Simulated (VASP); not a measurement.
# In4HgP3 (an interface model) in VASP: further runs

Runs on In4HgP3 (an interface model). Level: PBE. Tasks: single point, molecular dynamics.

Everything below comes from runs of VASP 6.6.1. Logs are shortened: lines on timing, memory, paths and dates and some standing lists are left out, and cuts for length are marked.

**1. The structure**

The cell holds a interface, 8 atoms: a = 3.870 Å, b = 3.708 Å, c = 15.782 Å, α = 88.28°, β = 90.30°, γ = 62.00°.

The cell was built by a generator and needn't be a form met in nature.

**2. Single point, PBE**

INCAR reads:

```
SYSTEM = In4HgP3
ALGO = Normal ; EDIFF = 1E-6
ENCUT = 520 ; GGA = PE
ISIF = 2 ; ISMEAR = -1
LASPH = .True. ; LCHARG = .False.
LREAL = .False. ; LWAVE = .False.
NBANDS = 50 ; NELM = 60
PREC = Accurate ; SIGMA = 0.1
```

KPOINTS reads:

```
k-points
0
Gamma
  4 4 1
  0 0 0
```

POSCAR reads:

```
In4HgP3
1.0
    3.8678500000     -0.1132560000     -0.0090360000
    1.8358390000      3.2207350000      0.0562230000
   -0.0373060000      0.2895690000     15.7796500000
Hg In P
1 4 3
Direct
    0.5873494033      0.1363734591      0.1754437497
    0.1946974397      0.8649353473      0.0423667842
    0.4825061545      0.8496424761      0.3122345855
    0.8440744419      0.2000203614      0.5501932750
    0.2309535870      0.4482435629      0.7784229244
    0.2200290694      0.3989587593      0.4148792606
    0.4784823714      0.8046421429      0.6542236470
    0.8075512251      0.1573658083      0.9098883343
```

Potentials or basis: VASP PAW PBE potentials, release 64 (Hg, In_d, P).

The run is started by

```console
> cat potpaw_PBE.64/Hg/POTCAR potpaw_PBE.64/In_d/POTCAR potpaw_PBE.64/P/POTCAR > POTCAR
> mpirun -np 1 vasp_std > vasp.out
```

OUTCAR:

```text
SYSTEM = In4HgP3
   EDIFF = 1E-6
   ENCUT = 520
   GGA = PE
   ISIF = 2
   ISMEAR = -1
   LASPH = .True.
   LREAL = .False.
   NELM = 60
   PREC = Accurate

 ion  position               nearest neighbor table
   1  0.587  0.136  0.175-   3 2.50   2 2.98   2 3.04   2 3.13   3 3.34   3 3.76
   2  0.195  0.865  0.042-   8 2.47   1 2.98   1 3.04   1 3.13   8 3.38
   3  0.483  0.850  0.312-   6 2.47   1 2.50   6 2.81   6 2.98   1 3.34   1 3.76
   4  0.844  0.200  0.550-   7 2.64   7 2.70   6 2.86   7 2.95   6 3.02   6 3.44
   5  0.231  0.448  0.778-   7 2.75   8 2.83   7 2.93   8 3.12   8 3.20   7 3.20
   6  0.220  0.399  0.415-   3 2.47   3 2.81   4 2.86   3 2.98   4 3.02   4 3.44
   7  0.478  0.805  0.654-   4 2.64   4 2.70   5 2.75   5 2.93   4 2.95   5 3.20
   8  0.808  0.157  0.910-   2 2.47   5 2.83   5 3.12   5 3.20   2 3.38

  LATTYP: Found a triclinic cell.
 ALAT       =     3.8695183413
 B/A-ratio  =     1.0091628586
 C/A-ratio  =     5.3187152042
 COS(alpha) =     0.0047550661
 COS(beta)  =     0.5411687600
 COS(gamma) =     0.5451685378

  Lattice vectors:

 A1 = (  -3.8678500000,   0.1132560000,   0.0090360000)
 A2 = (  -2.0320110000,   3.3339910000,   0.0652590000)
 A3 = ( -11.3700720000,  -6.5045270000, -15.8740240000)

Analysis of symmetry for initial positions (statically):
=====================================================================
 Subroutine PRICEL returns:
 Original cell was already a primitive cell.

 Routine SETGRP: Setting up the symmetry group for a
 triclinic supercell.

 Subroutine GETGRP returns: Found  1 space group operations
 (whereof  1 operations were pure point group operations)
 out of a pool of  2 trial point group operations.

The static configuration has the point symmetry C_1 .

Analysis of symmetry for dynamics (positions and initial velocities):
=====================================================================
 Subroutine PRICEL returns:
 Original cell was already a primitive cell.

 Routine SETGRP: Setting up the symmetry group for a
 triclinic supercell.

 Subroutine GETGRP returns: Found  1 space group operations
 (whereof  1 operations were pure point group operations)
 out of a pool of  2 trial point group operations.

The dynamic configuration has the point symmetry C_1 .

 Subroutine INISYM returns: Found  1 space group operations
 (whereof  1 operations are pure point group operations),
 and found     1 'primitive' translations

----------------------------------------------------------------------------------------

                                     Primitive cell

  volume of cell :     199.7844

  direct lattice vectors                    reciprocal lattice vectors
     3.867850000 -0.113256000 -0.009036000     0.254303058 -0.145011274  0.003262290
     1.835839000  3.220735000  0.056223000     0.008932245  0.305494192 -0.005584941
    -0.037306000  0.289569000 15.779650000     0.000113798 -0.001171517  0.063394529

  length of vectors
     3.869518341  3.707640732 15.782350778     0.292760922  0.305675773  0.063405455

  position of ions in fractional coordinates (direct lattice)
     0.587349403  0.136373459  0.175443750
     0.194697440  0.864935347  0.042366784
     0.482506155  0.849642476  0.312234586
     0.844074442  0.200020361  0.550193275
     0.230953587  0.448243563  0.778422924
     0.220029069  0.398958759  0.414879261
     0.478482371  0.804642143  0.654223647
     0.807551225  0.157365808  0.909888334

  ion indices of the primitive-cell ions
   primitive index   ion index
                 1           1
                 2           2
                 3           3
                 4           4
                 5           5
                 6           6
                 7           7
                 8           8

----------------------------------------------------------------------------------------

 KPOINTS: k-points

Automatic generation of k-mesh.
 Grid dimensions read from file:
 generate k-points for:    4    4    1

 Generating k-lattice:

  Cartesian coordinates                     Fractional coordinates (reciprocal lattice)
     0.063575764 -0.036252819  0.000815573     0.250000000 -0.000000000 -0.000000000
     0.002233061  0.076373548 -0.001396235     0.000000000  0.250000000  0.000000000
     0.000113798 -0.001171517  0.063394529    -0.000000000  0.000000000  1.000000000

  Length of vectors
     0.073190230  0.076418943  0.063405455

  Shift w.r.t. Gamma in fractional coordinates (k-lattice)
     0.000000000  0.000000000  0.000000000

 Subroutine IBZKPT returns following result:
 ===========================================

 Found     10 irreducible k-points:

 Following reciprocal coordinates:
            Coordinates               Weight
  0.000000  0.000000  0.000000      1.000000
  0.250000 -0.000000 -0.000000      2.000000
  0.500000 -0.000000 -0.000000      1.000000
 -0.000000  0.250000  0.000000      2.000000
  0.250000  0.250000  0.000000      2.000000
  0.500000  0.250000 -0.000000      2.000000
 -0.250000  0.250000  0.000000      2.000000
 -0.000000  0.500000  0.000000      1.000000
  0.250000  0.500000  0.000000      2.000000
  0.500000  0.500000  0.000000      1.000000
   k-points           NKPTS =     10   k-points in BZ     NKDIM =     10   number of bands    NBANDS=     50
   number of dos      NEDOS =    301   number of ions     NIONS =      8
   total plane-waves  NPLWV = 100800
   dimension x,y,z NGX =    30 NGY =   28 NGZ =  120
   dimension x,y,z NGXF=    60 NGYF=   56 NGZF=  240
   ions per type =               1   4   3
   NGX,Y,Z   is equivalent  to a cutoff of  12.89, 12.55, 12.64 a.u.
   NGXF,Y,Z  is equivalent  to a cutoff of  25.78, 25.11, 25.28 a.u.
 SYSTEM =  In4HgP3
   PREC   = accura    normal or accurate (medium, high low for compatibility)
   ISTART =      0    job   : 0-new  1-cont  2-samecut
   ICHARG =      2    charge: 1-file 2-atom 10-const
   ISPIN  =      1    spin polarized calculation?
   LNONCOLLINEAR =      F non collinear calculations
   LSORBIT =      F    spin-orbit coupling
   LASPH  =      T    aspherical Exc in radial PAW
   ENCUT  =  520.0 eV  38.22 Ry    6.18 a.u.   7.19  6.89 29.34*2*pi/ulx,y,z
   NELM   =     60;   NELMIN=  2; NELMDL= -5     # of ELM steps
   EDIFF  = 0.1E-05   stopping-criterion for ELM
   LREAL  =      F    real-space projection
[... 7 lines left out ...]
   TEBEG  =    0.0;   TEEND  =   0.0 temperature during run
   PSTRESS=    0.0 pullay stress
   NELECT =      79.0000    total number of electrons
   NUPDOWN=      -1.0000    fix difference up-down
   EMIN   =  10.00;   EMAX   =-10.00  energy-range for DOS
   EFERMI =   0.00;   METHOD = LEGACY
   ISMEAR =    -1;   SIGMA  =   0.10  broadening in eV -4-tet -1-fermi 0-gaus
   EFERMI_NEDOS =   21; number of points for ismear=-14 and -15
   IALGO  =     38    algorithm
   IMIX   =      4    mixing-type and parameters
     AMIX     =   0.40;   BMIX     =  1.00
     AMIX_MAG =   1.60;   BMIX_MAG =  1.00
  volume/ion in A,a.u.               =      24.97       168.53
  Fermi-wavevector in a.u.,A,eV,Ry     =   1.201609  2.270713 19.644978  1.443865
  Thomas-Fermi vector in A             =   2.337414
   LORBIT       =      0    0 simple, 1 ext, 2 COOP (PROOUT), +10 PAW based schemes
   GGA     = PE    functional components
   LHFCALC =     F    Hartree Fock is set to
   AEXX    =    0.0000 exact exchange contribution
   IVDW    =     0    specifies the selected vdW correction
   LEPSILON=     F    determine dielectric tensor
   LRPA    =     F    only Hartree local field effects (RPA)
 non-spin polarized calculation
  energy-cutoff  :      520.00
  volume of cell :      199.78
 maximum number of plane-waves:      5394
 NGX is ok and might be reduce to    30
   NGX = 15   NGY = 13   NGZ = 59

 number of electron      79.0000010 magnetization

 Free energy of the ion-electron system (eV)
  ---------------------------------------------------
  ext. energy  EPLUGINS =         0.00000000
  ---------------------------------------------------
  free energy    TOTEN  =       -24.12740838 eV

  energy without entropy =      -23.97092002  energy(sigma->0) =      -24.04916420

 E-fermi :   5.4727     XC(G=0):  -9.8331

 val. band max:        5.4582074645   @ k =   0.2500   0.5000   0.0000
 cond. band min:       5.5410198119   @ k =   0.5000  -0.0000  -0.0000
 fundamental gap:      0.0828123474
 Fermi energy:         5.4726772531

 k-point     1 :       0.0000    0.0000    0.0000
  band No.  band energies     occupation
      1      -9.1778      2.00000
      2      -9.1334      2.00000
      3      -9.0908      2.00000
      4      -9.0700      2.00000
      5      -9.0633      2.00000
      6      -9.0317      2.00000
[... 42 lines left out ...]
     49      11.3243      0.00000
     50      11.4453      0.00000

 k-point     2 :       0.2500   -0.0000   -0.0000
  band No.  band energies     occupation
      1      -9.1747      2.00000
      2      -9.1519      2.00000
      3      -9.1257      2.00000
      4      -9.0732      2.00000
      5      -9.0637      2.00000
      6      -9.0137      2.00000
[... 42 lines left out ...]
     49      10.6889      0.00000
     50      11.1375      0.00000

 k-point     3 :       0.5000   -0.0000   -0.0000
  band No.  band energies     occupation
      1      -9.1885      2.00000
      2      -9.1733      2.00000
      3      -9.1588      2.00000
      4      -9.0884      2.00000
      5      -9.0774      2.00000
      6      -9.0557      2.00000
[... 42 lines left out ...]
     49       9.9603      0.00000
     50      10.3200      0.00000

 k-point     4 :      -0.0000    0.2500    0.0000
  band No.  band energies     occupation
      1      -9.2158      2.00000
      2      -9.1304      2.00000
      3      -9.1174      2.00000
      4      -9.0595      2.00000
      5      -9.0328      2.00000
      6      -9.0130      2.00000
[... 42 lines left out ...]
     49      10.5090      0.00000
     50      10.7142      0.00000

 k-point     5 :       0.2500    0.2500    0.0000
  band No.  band energies     occupation
      1      -9.2324      2.00000
      2      -9.1230      2.00000
      3      -9.0732      2.00000
      4      -9.0548      2.00000
      5      -9.0317      2.00000
      6      -9.0077      2.00000
[... 42 lines left out ...]
     49      10.2120      0.00000
     50      10.7186      0.00000

 k-point     6 :       0.5000    0.2500   -0.0000
  band No.  band energies     occupation
      1      -9.2355      2.00000
      2      -9.1484      2.00000
      3      -9.0968      2.00000
      4      -9.0473      2.00000
      5      -9.0312      2.00000
      6      -9.0222      2.00000
[... 42 lines left out ...]
     49      10.2099      0.00000
     50      10.6835      0.00000

 k-point     7 :      -0.2500    0.2500    0.0000
  band No.  band energies     occupation
      1      -9.2227      2.00000
      2      -9.1561      2.00000
      3      -9.1212      2.00000
      4      -9.0399      2.00000
      5      -9.0376      2.00000
      6      -9.0331      2.00000
[... 42 lines left out ...]
     49      10.5675      0.00000
     50      10.6470      0.00000

 k-point     8 :      -0.0000    0.5000    0.0000
  band No.  band energies     occupation
      1      -9.2740      2.00000
      2      -9.1483      2.00000
      3      -9.1260      2.00000
      4      -9.0797      2.00000
      5      -9.0719      2.00000
      6      -9.0437      2.00000
[... 42 lines left out ...]
     49       9.6073      0.00000
     50      10.1184      0.00000

 k-point     9 :       0.2500    0.5000    0.0000
  band No.  band energies     occupation
      1      -9.2753      2.00000
      2      -9.1293      2.00000
      3      -9.0950      2.00000
      4      -9.0466      2.00000
      5      -9.0426      2.00000
      6      -9.0343      2.00000
[... 42 lines left out ...]
     49      10.1448      0.00000
     50      10.4249      0.00000

 k-point    10 :       0.5000    0.5000    0.0000
  band No.  band energies     occupation
      1      -9.2909      2.00000
      2      -9.1248      2.00000
      3      -9.0803      2.00000
      4      -9.0627      2.00000
      5      -9.0514      2.00000
      6      -9.0404      2.00000
[... 42 lines left out ...]
     49       9.4486      0.00000
     50      10.2860      0.00000

------------------------ aborting loop because EDIFF is reached ----------------------------------------

  FORCE on cell =-STRESS in cart. coord.  units (eV):
  Direction    XX          YY          ZZ          XY          YZ          ZX
  --------------------------------------------------------------------------------------
  -------------------------------------------------------------------------------------
  Total        0.0657108      1.2906228      0.0761572     -0.4249000     -0.0514836     -1.1161510
  in kB        0.5269699     10.3501890      0.6107453     -3.4074988     -0.4128742     -8.9510075
  external PRESSURE =       3.8293014 kB  Pullay stress =       0.0000000 kB

 VOLUME and BASIS-vectors are now :
 -----------------------------------------------------------------------------
  energy-cutoff  :      520.00
  volume of cell :      199.78
      direct lattice vectors                 reciprocal lattice vectors
     3.867850000 -0.113256000 -0.009036000     0.254303058 -0.145011274  0.003262290
     1.835839000  3.220735000  0.056223000     0.008932245  0.305494192 -0.005584941
    -0.037306000  0.289569000 15.779650000     0.000113798 -0.001171517  0.063394529

 POSITION                                       TOTAL-FORCE (eV/Angst)
 -----------------------------------------------------------------------------------
      2.51559      0.42350      2.77080         0.914044      0.837314     -2.095174
      2.33936      2.77594      0.71540         0.417951     -0.625219      0.123047
      3.41442      2.77224      4.97036        -0.698428     -1.869453      2.374948
      3.61143      0.70794      8.68548        -0.053350     -0.091974     -0.300880
      1.68716      1.64292     12.30636        -0.310494      0.011674      0.384816
      1.56799      1.38016      6.56709        -0.182741      0.976353      0.873153
      3.30348      2.72679     10.36434         0.156598      0.269953      0.138570
      3.37844      0.67885     14.35927        -0.243580      0.491352     -1.498480
 -----------------------------------------------------------------------------------
    total drift:                               -0.000370     -0.000464      0.000898

  FREE ENERGIE OF THE ION-ELECTRON SYSTEM (eV)
  ---------------------------------------------------
  free  energy   TOTEN  =       -24.1274083787 eV

  energy  without entropy=      -23.9709200215  energy(sigma->0) =      -24.04916420
```

Run time: 78 s. Hardware: 1 thread of Intel Xeon 6975P-C (Granite Rapids), shared host; peak memory 0.35 GiB.

What came out:

* Free energy: -24.1274 eV
* Pressure: 0.4 GPa
* Largest force: 3.102 eV/Å
* Band gap on the k mesh: none (metal or under the smearing width)

Forces in eV/Å, atoms in the order of the input:
```
Hg   0.914  0.837 -2.095
In   0.418 -0.625  0.123
In  -0.698 -1.869  2.375
In  -0.053 -0.092 -0.301
In  -0.310  0.012  0.385
P   -0.183  0.976  0.873
P    0.157  0.270  0.139
P   -0.244  0.491 -1.498
```

Stress tensor (GPa, compression positive):
```
 0.05 -0.34 -0.90
-0.34  1.04 -0.04
-0.90 -0.04  0.06
```

Caveat: the k mesh is coarse (spacing up to 0.48 Å⁻¹), so the values aren't converged. The run has no spin-orbit coupling, so splittings on Hg are missing.

[end of part 1 of 2]
